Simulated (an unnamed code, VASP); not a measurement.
# ZrSeS in two plane-wave programs

One calculation is typed for both programs; each brings its own data sets. How far apart do they land? The cell is taken from a series of runs on this material, whose earlier steps may have relaxed, scaled, displaced or heated it; both programs get it as it stands.

Calculated with the unnamed code; plane waves, with VASP 6.6.1 beside it; PBEsol.

### 1. The structure

The cell holds 3 atoms: 1 Zr, 1 S and 1 Se. Its edges and angles: a = 3.648 Å, b = 3.648 Å, c = 30.000 Å, α = 90.0°, β = 90.0°, γ = 120.0°. Vacuum lies along c.

As a file:

```xyz
3
Lattice="3.6485 0.0000 0.0000 -1.8242 3.1597 0.0000 0.0000 0.0000 30.0000" Properties=species:S:1:pos:R:3
Zr    0.0000    0.0000   10.0469
S     0.0000    2.1065   11.4555
Se    1.8242    1.0532    8.3977
```

### 2. VASP: zone-centre phonons, PBEsol, pair 1

Second derivatives magnify differences that forces hide, and they need a tight electronic threshold.

Lines of VASP's logs that name or quote its potential files are left out.

Input file INCAR:

```
SYSTEM = ZrSeS
PREC = Accurate
ENCUT = 500
EDIFF = 1E-08
NELM = 120
ISMEAR = 0
SIGMA = 0.01
LREAL = .FALSE.
ALGO = Normal
GGA = PS
NBANDS = 18
LASPH = .TRUE.
LORBIT = 11
LWAVE = .FALSE.
LCHARG = .FALSE.
ISIF = 2
IBRION = 8
GGA_COMPAT = .FALSE.
EFERMI = MIDGAP
NELMDL = -8
KPAR = 2
```

Input file POSCAR:

```
ZrSeS
1.0
    3.6484808095      0.0000000000      0.0000000000
   -1.8242404047      3.1596770662      0.0000000000
    0.0000000000      0.0000000000     30.0000000000
Zr S Se
1 1 1
Direct
    0.0000000000      0.0000000000      0.3348956891
    0.3333333333      0.6666666667      0.3818490977
    0.6666666667      0.3333333333      0.2799218799
```

Input file KPOINTS:

```
Automatic mesh
0
Gamma
12 12 1
0 0 0
```

Potentials, in the order of the species: Zr_sv, S and Se (PBE family, release 64).

On the command line:

```sh
> mpirun -np 2 vasp_std
```

Numbers of over 12 decimals in the logs are rounded to 6 here.

What it wrote:

```text
[banner, memory and clock lines left out]
running    2 mpi-ranks, on    1 nodes
 distrk:  each k-point on    1 cores,    2 groups
 distr:  one band on    1 cores,    1 groups

 POSCAR found type information on POSCAR ZrS Se
 POSCAR found :  3 types and       3 ions
|                                                                             |
|               ----> ADVICE to this user running VASP <----                  |
|                                                                             |
|     You enforced a specific xc type in the INCAR file but a different       |
|     [... a line on the potential file left out ...]
|     I HOPE YOU KNOW WHAT YOU ARE DOING!                                     |
|                                                                             |

 LDA part: xc-table for (Slater+PW92), standard interpolation
 POSCAR, INCAR and KPOINTS ok, starting setup
 FFT: planning ... GRIDC
 FFT: planning ... GRID_SOFT
 FFT: planning ... GRID
 WAVECAR not read
 entering main loop
       N       E                     dE             d eps       ncg     rms          rms(c)
DAV:   1     0.182143555297E+03    0.18214E+03   -0.96969E+03   860   0.941E+02
DAV:   2    -0.598915377822E+00   -0.18274E+03   -0.17771E+03   958   0.218E+02
DAV:   3    -0.224228390188E+02   -0.21824E+02   -0.21773E+02  1182   0.725E+01
DAV:   4    -0.233246331109E+02   -0.90179E+00   -0.90015E+00  1078   0.124E+01
DAV:   5    -0.233580040471E+02   -0.33371E-01   -0.33361E-01  1064   0.223E+00
DAV:   6    -0.233585367318E+02   -0.53268E-03   -0.53262E-03  1024   0.327E-01
DAV:   7    -0.233585536329E+02   -0.16901E-04   -0.16900E-04  1088   0.479E-02
DAV:   8    -0.233585541339E+02   -0.50103E-06   -0.50095E-06  1064   0.856E-03    0.160E+01
DAV:   9    -0.217368192614E+02    0.16217E+01   -0.55465E+00   766   0.132E+01    0.712E+00
DAV:  10    -0.216387754932E+02    0.98044E-01   -0.65899E-01   982   0.434E+00    0.245E+00
DAV:  11    -0.216368799138E+02    0.18956E-02   -0.78957E-02   880   0.165E+00    0.747E-01
DAV:  12    -0.216345724264E+02    0.23075E-02   -0.81526E-03   936   0.663E-01    0.313E-01
DAV:  13    -0.216337613452E+02    0.81108E-03   -0.18731E-03  1008   0.281E-01    0.976E-02
DAV:  14    -0.216335227402E+02    0.23860E-03   -0.27871E-04   976   0.900E-02    0.380E-02
[...]
DAV:  24    -0.216342184303E+02   -0.57635E-05   -0.16654E-07   886   0.103E-03    0.339E-04
DAV:  25    -0.216342217575E+02   -0.33272E-05   -0.86382E-08   874   0.716E-04    0.209E-04
DAV:  26    -0.216342228237E+02   -0.10662E-05   -0.10164E-08   792   0.291E-04    0.201E-04
DAV:  27    -0.216342231758E+02   -0.35209E-06   -0.94034E-10   760   0.147E-04    0.562E-05
DAV:  28    -0.216342233309E+02   -0.15507E-06    0.28972E-10   656   0.888E-05    0.233E-05
DAV:  29    -0.216342233695E+02   -0.38650E-07    0.80436E-10   632   0.403E-05    0.136E-05
DAV:  30    -0.216342233829E+02   -0.13332E-07    0.92080E-10   572   0.274E-05    0.114E-05
DAV:  31    -0.216342233860E+02   -0.31541E-08    0.93299E-10   546   0.151E-05
   1 F= -.21634223E+02 E0= -.21634223E+02  d E =0.000000E+00
 Linear response reoptimize wavefunctions to high precision
DAV:   1    -0.216342233874E+02   -0.13506E-08    0.97646E-10   612   0.754E-06
DAV:   2    -0.216342233873E+02    0.49113E-10    0.96115E-10   464   0.245E-06
 Linear response DOF=           6
 Linear response progress:
  Degree of freedom:   1/  6
       N       E                     dE             d eps       ncg     rms          rms(c)
RMM:   1    -0.715182791234E+00   -0.71518E+00    0.30120E+00  2916   0.148E+01
RMM:   2    -0.661410687509E+00    0.53772E-01   -0.21686E-01  4263   0.286E+00    0.233E-01
RMM:   3    -0.663664999679E+00   -0.22543E-02   -0.40274E-02  5126   0.909E-01    0.961E-02
RMM:   4    -0.666196275250E+00   -0.25313E-02   -0.96479E-03  6483   0.329E-01    0.548E-02
RMM:   5    -0.666527915914E+00   -0.33164E-03   -0.52280E-04  6664   0.105E-01    0.229E-02
RMM:   6    -0.666485618700E+00    0.42297E-04   -0.13471E-04  6758   0.542E-02    0.445E-03
[...]
RMM:  15    -0.830951676742E+00    0.10949E-05   -0.67166E-06  1702   0.173E-03    0.313E-05
RMM:  16    -0.830951116457E+00    0.56029E-06   -0.67219E-06  1750   0.142E-03    0.168E-05
RMM:  17    -0.830950706902E+00    0.40955E-06   -0.60218E-06  1766   0.117E-03    0.222E-05
RMM:  18    -0.830950504480E+00    0.20242E-06   -0.51113E-06  1805   0.972E-04    0.319E-05
RMM:  19    -0.830950384959E+00    0.11952E-06   -0.47729E-06  1855   0.817E-04    0.492E-05
RMM:  20    -0.830950541931E+00   -0.15697E-06   -0.41565E-06  1730   0.700E-04    0.881E-05
RMM:  21    -0.830950507325E+00    0.34605E-07   -0.38614E-06  1809   0.603E-04    0.105E-04
RMM:  22    -0.830950620423E+00   -0.11310E-06   -0.33099E-06  1732   0.526E-04    0.130E-04
RMM:  23    -0.830950955456E+00   -0.33503E-06   -0.29527E-06  1567   0.469E-04    0.170E-04
RMM:  24    -0.830952595926E+00   -0.16405E-05   -0.27142E-06  1853   0.486E-04    0.319E-04
RMM:  25    -0.830950575433E+00    0.20205E-05   -0.23704E-06  1837   0.457E-04    0.175E-04
RMM:  26    -0.830949349315E+00    0.12261E-05   -0.22154E-06  1821   0.381E-04    0.800E-05
RMM:  27    -0.830948751693E+00    0.59762E-06   -0.18882E-06  1654   0.310E-04    0.392E-05
[...]
RMM:  10    -0.103738893113E+00   -0.10510E-05   -0.42961E-06  6995   0.987E-04    0.139E-04
RMM:  11    -0.103738413602E+00    0.47951E-06   -0.27196E-06  7051   0.514E-04    0.747E-05
RMM:  12    -0.103738406177E+00    0.74248E-08   -0.20483E-06  7091   0.279E-04    0.272E-05
RMM:  13    -0.103738433447E+00   -0.27270E-07   -0.96070E-07  7211   0.149E-04    0.117E-05
RMM:  14    -0.103738447280E+00   -0.13833E-07   -0.43836E-07  7176   0.789E-05    0.826E-06
RMM:  15    -0.103738478054E+00   -0.30773E-07   -0.19880E-07  7028   0.459E-05    0.230E-06
RMM:  16    -0.103738484182E+00   -0.61281E-08   -0.71666E-08  7112   0.288E-05    0.140E-06
 first order change of Fermi-energy  -0.28244E-01
 force on displaced ion       2 direction 1 :  -5.014   0.001   0.002
 Linear response progress:
  Degree of freedom:   4/  6
       N       E                     dE             d eps       ncg     rms          rms(c)
RMM:   1    -0.155089327920E+00   -0.15509E+00   -0.10769E-01  1732   0.173E+00
RMM:   2    -0.142142069751E+00    0.12947E-01   -0.12815E-02  1350   0.538E-01    0.245E-01
RMM:   3    -0.142210411279E+00   -0.68342E-04   -0.11876E-03  1263   0.181E-01    0.150E-01
RMM:   4    -0.142332289367E+00   -0.12188E-03   -0.27448E-04  1428   0.774E-02    0.590E-02
RMM:   5    -0.142394801897E+00   -0.62513E-04   -0.73497E-05  1512   0.374E-02    0.135E-02
RMM:   6    -0.142341058948E+00    0.53743E-04   -0.20077E-05  1563   0.174E-02    0.545E-03
RMM:   7    -0.142333605537E+00    0.74534E-05   -0.56888E-06  1618   0.845E-03    0.230E-03
RMM:   8    -0.142337282066E+00   -0.36765E-05   -0.79658E-06  1614   0.422E-03    0.105E-03
RMM:   9    -0.142336592948E+00    0.68912E-06   -0.33810E-06  1637   0.218E-03    0.449E-04
RMM:  10    -0.142334718400E+00    0.18745E-05   -0.43717E-07  1587   0.132E-03    0.226E-04
RMM:  11    -0.142332744550E+00    0.19739E-05    0.23764E-07  1600   0.811E-04    0.216E-04
RMM:  12    -0.142331152379E+00    0.15922E-05   -0.24835E-06  1499   0.697E-04    0.152E-04
RMM:  13    -0.142330716696E+00    0.43568E-06   -0.15816E-06  1559   0.440E-04    0.489E-05
RMM:  14    -0.142330444313E+00    0.27238E-06    0.54708E-07  1635   0.236E-04    0.264E-05
RMM:  15    -0.142330531863E+00   -0.87551E-07   -0.35429E-08  1591   0.151E-04    0.144E-05
RMM:  16    -0.142330448871E+00    0.82993E-07    0.39311E-07  1609   0.102E-04    0.152E-05
RMM:  17    -0.142330434713E+00    0.14158E-07   -0.28311E-09  1603   0.695E-05    0.527E-06
RMM:  18    -0.142330436348E+00   -0.16354E-08    0.94542E-08  1595   0.475E-05    0.233E-06
 first order change of Fermi-energy  -0.11298E+01
 force on displaced ion       2 direction 3 :  -0.000  -0.000  -9.414
 Linear response progress:
  Degree of freedom:   5/  6
       N       E                     dE             d eps       ncg     rms          rms(c)
RMM:   1    -0.841743433420E-01   -0.84174E-01   -0.22749E-02  6785   0.124E+00
RMM:   2    -0.780188585006E-01    0.61555E-02   -0.80307E-03  5285   0.377E-01    0.924E-02
RMM:   3    -0.783822304953E-01   -0.36337E-03   -0.11832E-03  5826   0.131E-01    0.539E-02
RMM:   4    -0.788200921671E-01   -0.43786E-03   -0.31959E-04  5619   0.806E-02    0.969E-03
RMM:   5    -0.787950566166E-01    0.25036E-04   -0.10465E-04  6294   0.332E-02    0.597E-03
RMM:   6    -0.788008779564E-01   -0.58213E-05   -0.20833E-05  6660   0.147E-02    0.334E-03
RMM:   7    -0.788110188602E-01   -0.10141E-04   -0.27514E-06  6870   0.656E-03    0.212E-03
RMM:   8    -0.788155937362E-01   -0.45749E-05   -0.72340E-06  6697   0.357E-03    0.454E-04
RMM:   9    -0.788171189031E-01   -0.15252E-05    0.32210E-06  6955   0.176E-03    0.319E-04
RMM:  10    -0.788175561649E-01   -0.43726E-06   -0.17736E-06  7064   0.907E-04    0.796E-05
RMM:  11    -0.788176580143E-01   -0.10185E-06    0.10459E-06  7115   0.458E-04    0.806E-05
RMM:  12    -0.788177295136E-01   -0.71499E-07   -0.60450E-07  6891   0.258E-04    0.456E-05
RMM:  13    -0.788176139984E-01    0.11552E-06    0.31005E-07  6923   0.149E-04    0.195E-05
RMM:  14    -0.788176444948E-01   -0.30496E-07   -0.18860E-07  7137   0.873E-05    0.104E-05
RMM:  15    -0.788176609245E-01   -0.16430E-07    0.74941E-08  7272   0.486E-05    0.660E-06
RMM:  16    -0.788176658731E-01   -0.49486E-08   -0.47275E-08  7076   0.277E-05    0.676E-06
 first order change of Fermi-energy  -0.14499E+00
 force on displaced ion       3 direction 1 :  -3.380  -0.001  -0.001
 Linear response progress:
  Degree of freedom:   6/  6
       N       E                     dE             d eps       ncg     rms          rms(c)
RMM:   1    -0.127207403288E+00   -0.12721E+00   -0.16573E-02  1722   0.127E+00
RMM:   2    -0.119473219727E+00    0.77342E-02   -0.69992E-03  1335   0.382E-01    0.174E-01
RMM:   3    -0.119553431550E+00   -0.80212E-04   -0.77487E-04  1395   0.132E-01    0.117E-01
RMM:   4    -0.119701393066E+00   -0.14796E-03   -0.36114E-04  1464   0.747E-02    0.275E-02
RMM:   5    -0.119732828529E+00   -0.31435E-04   -0.95869E-05  1569   0.384E-02    0.923E-03
RMM:   6    -0.119708124556E+00    0.24704E-04   -0.26705E-05  1627   0.183E-02    0.478E-03
RMM:   7    -0.119701923991E+00    0.62006E-05   -0.92359E-06  1594   0.100E-02    0.990E-04
RMM:   8    -0.119706607727E+00   -0.46837E-05   -0.62105E-06  1629   0.467E-03    0.994E-04
RMM:   9    -0.119706653147E+00   -0.45420E-07    0.20386E-06  1664   0.245E-03    0.555E-04
RMM:  10    -0.119707209777E+00   -0.55663E-06    0.82407E-07  1680   0.132E-03    0.269E-04
RMM:  11    -0.119706376707E+00    0.83307E-06    0.98742E-07  1679   0.620E-04    0.155E-04
RMM:  12    -0.119706423288E+00   -0.46581E-07   -0.88287E-07  1564   0.417E-04    0.104E-04
RMM:  13    -0.119706422721E+00    0.56676E-09    0.15217E-07  1586   0.247E-04    0.426E-05
RMM:  14    -0.119706537935E+00   -0.11521E-06   -0.68028E-07  1561   0.181E-04    0.618E-05
RMM:  15    -0.119706553212E+00   -0.15276E-07   -0.44454E-07  1671   0.105E-04    0.416E-05
RMM:  16    -0.119706591309E+00   -0.38097E-07   -0.12291E-07  1607   0.657E-05    0.134E-05
RMM:  17    -0.119706620527E+00   -0.29218E-07   -0.53596E-08  1703   0.370E-05    0.110E-05
RMM:  18    -0.119706662776E+00   -0.42249E-07   -0.28235E-08  1455   0.429E-05    0.144E-05
RMM:  19    -0.119706676335E+00   -0.13559E-07   -0.49086E-08  1648   0.198E-05    0.831E-06
RMM:  20    -0.119706682892E+00   -0.65576E-08   -0.96143E-09  1552   0.162E-05    0.430E-06
 first order change of Fermi-energy  -0.62446E+00
 force on displaced ion       3 direction 3 :  -0.000   0.000  -9.669
 Linear response finished
```

Parts of OUTCAR (step 2):

```text
ion  position               nearest neighbor table
   1  0.000  0.000  0.335-   2 2.53   2 2.53   2 2.53   3 2.68   3 2.68   3 2.68
   2  0.333  0.667  0.382-   1 2.53   1 2.53   1 2.53
   3  0.667  0.333  0.280-   1 2.68   1 2.68   1 2.68

  LATTYP: Found a hexagonal cell.
 ALAT       =     3.6484808095
 C/A-ratio  =     8.2226004648

 Subroutine GETGRP returns: Found  6 space group operations
 (whereof  6 operations were pure point group operations)

The static configuration has the point symmetry C_3v.

 Found     19 irreducible k-points:

   k-points           NKPTS =     19   k-points in BZ     NKDIM =     19   number of bands    NBANDS=     18

   dimension x,y,z NGX =    28 NGY =   28 NGZ =  224
   dimension x,y,z NGXF=    56 NGYF=   56 NGZF=  448

   ENCUT  =  500.0 eV  36.75 Ry    6.06 a.u.   6.65  6.65 54.70*2*pi/ulx,y,z

   NELECT =      24.0000    total number of electrons

 k-points in reciprocal lattice and weights: Automatic mesh
   0.00000000  0.00000000  0.00000000       0.007
   0.08333333  0.00000000  0.00000000       0.042
   0.16666667 -0.00000000  0.00000000       0.042
   0.25000000  0.00000000  0.00000000       0.042
   0.33333333 -0.00000000  0.00000000       0.042
   0.41666667 -0.00000000  0.00000000       0.042
   0.50000000  0.00000000  0.00000000       0.021
   0.08333333  0.08333333  0.00000000       0.042
   0.16666667  0.08333333  0.00000000       0.083
[...]
0.33333333  0.25000000  0.00000000       0.083
   0.33333333  0.33333333  0.00000000       0.014

 average (electrostatic) potential at core
       1 -87.4122       2 -94.5765       3 -60.8179

  Total        0.6955633      0.6955633      0.0512451      0.0000000     -0.0000000     -0.0000000
  in kB        3.2223388      3.2223388      0.2374033      0.0000000     -0.0000000     -0.0000000
  external PRESSURE =       2.2273603 kB  Pullay stress =       0.0000000 kB

  energy-cutoff  :      500.00
  volume of cell :      345.84
      direct lattice vectors                 reciprocal lattice vectors
     3.648480810  0.000000000  0.000000000     0.274086682  0.158244020  0.000000000
    -1.824240405  3.159677066  0.000000000     0.000000000  0.316488039  0.000000000
     0.000000000  0.000000000 30.000000000     0.000000000  0.000000000  0.033333333

 POSITION                                       TOTAL-FORCE (eV/Angst)
 -----------------------------------------------------------------------------------
      0.00000      0.00000     10.04687         0.000000      0.000000      0.008231
     -0.00000      2.10645     11.45547        -0.000000      0.000000      0.018497
      1.82424      1.05323      8.39766        -0.000000     -0.000000     -0.026728
 -----------------------------------------------------------------------------------
    total drift:                               -0.000000     -0.000000      0.000117

 Eigenvectors and eigenvalues of the dynamical matrix
 ----------------------------------------------------

   1 f  =    9.786858 THz    61.492644 2PiTHz  326.454453 cm-1    40.475175 meV
             X         Y         Z           dx          dy          dz
      0.000000  0.000000 10.046871     0.000000    0.000000   -0.577453
     -0.000000  2.106451 11.455473     0.000000   -0.000000    0.809691
      1.824240  1.053226  8.397656    -0.000000    0.000000    0.104637

   2 f  =    6.944812 THz    43.635538 2PiTHz  231.653981 cm-1    28.721420 meV
             X         Y         Z           dx          dy          dz
      0.000000  0.000000 10.046871    -0.000000    0.000000    0.464144
     -0.000000  2.106451 11.455473     0.000000   -0.000000    0.431018
      1.824240  1.053226  8.397656    -0.000000    0.000000   -0.773818

   3 f  =    6.748563 THz    42.402473 2PiTHz  225.107837 cm-1    27.909802 meV
             X         Y         Z           dx          dy          dz
      0.000000  0.000000 10.046871    -0.245073   -0.105962   -0.000000
     -0.000000  2.106451 11.455473     0.840652    0.363473   -0.000000
      1.824240  1.053226  8.397656    -0.275214   -0.118995    0.000000

   4 f  =    6.748563 THz    42.402473 2PiTHz  225.107837 cm-1    27.909802 meV
             X         Y         Z           dx          dy          dz
      0.000000  0.000000 10.046871    -0.105962    0.245073   -0.000000
     -0.000000  2.106451 11.455473     0.363473   -0.840652   -0.000000
      1.824240  1.053226  8.397656    -0.118995    0.275214    0.000000

   5 f  =    3.537958 THz    22.229644 2PiTHz  118.013568 cm-1    14.631811 meV
             X         Y         Z           dx          dy          dz
      0.000000  0.000000 10.046871     0.642703    0.277876    0.000000
     -0.000000  2.106451 11.455473    -0.026992   -0.011670    0.000000
      1.824240  1.053226  8.397656    -0.654762   -0.283090    0.000000

   6 f  =    3.537958 THz    22.229644 2PiTHz  118.013568 cm-1    14.631811 meV
             X         Y         Z           dx          dy          dz
      0.000000  0.000000 10.046871     0.277876   -0.642703    0.000000
     -0.000000  2.106451 11.455473    -0.011670    0.026992    0.000000
      1.824240  1.053226  8.397656    -0.283090    0.654762    0.000000

   7 f/i=    0.001166 THz     0.007329 2PiTHz    0.038910 cm-1     0.004824 meV
             X         Y         Z           dx          dy          dz
      0.000000  0.000000 10.046871     0.000000   -0.000000   -0.671653
     -0.000000  2.106451 11.455473     0.000000   -0.000000   -0.398277
      1.824240  1.053226  8.397656     0.000000   -0.000000   -0.624706

   8 f/i=    0.047339 THz     0.297439 2PiTHz    1.579053 cm-1     0.195778 meV
             X         Y         Z           dx          dy          dz
      0.000000  0.000000 10.046871     0.221594   -0.623960    0.000000
     -0.000000  2.106451 11.455473     0.134002   -0.377319    0.000000
      1.824240  1.053226  8.397656     0.211989   -0.596913    0.000000

   9 f/i=    0.047339 THz     0.297439 2PiTHz    1.579053 cm-1     0.195778 meV
             X         Y         Z           dx          dy          dz
      0.000000  0.000000 10.046871     0.623960    0.221594    0.000000
     -0.000000  2.106451 11.455473     0.377319    0.134002    0.000000
      1.824240  1.053226  8.397656     0.596913    0.211989    0.000000

 ELASTIC MODULI CONTR FROM IONIC RELAXATION (kBar)
 Direction    XX          YY          ZZ          XY          YZ          ZX
 --------------------------------------------------------------------------------
 XX         -95.3097    -54.9572   -133.8359     -0.0000     53.8710      0.0000
 YY         -54.9572    -95.3097   -133.8359     -0.0000    -53.8710     -0.0000
 ZZ        -133.8359   -133.8359   -242.7258     -0.0000     -0.0000      0.0000
 XY          -0.0000     -0.0000     -0.0000    -20.1763     -0.0000     49.2230
 YZ          53.8710    -53.8710     -0.0000     -0.0000   -151.7867     -0.0000
 ZX           0.0000     -0.0000      0.0000     49.2230     -0.0000   -125.5146
 --------------------------------------------------------------------------------
```

(Continued in part 2 of 2.)

[Lines on the potential files, build, host, timing and source positions are cut from VASP's logs without a mark.]

[Logs are printed without paths, hosts, clocks, repeated set-up lines and the standing remarks that a program may print on its own settings, such as how far it seeks lower states.]

[Hosts, paths, dates, database ids (printed as entryN), source tags and the programs' standing remarks are cut or masked in the printed files.]

[VASP runs that did not converge can be left out without a line of their own.]
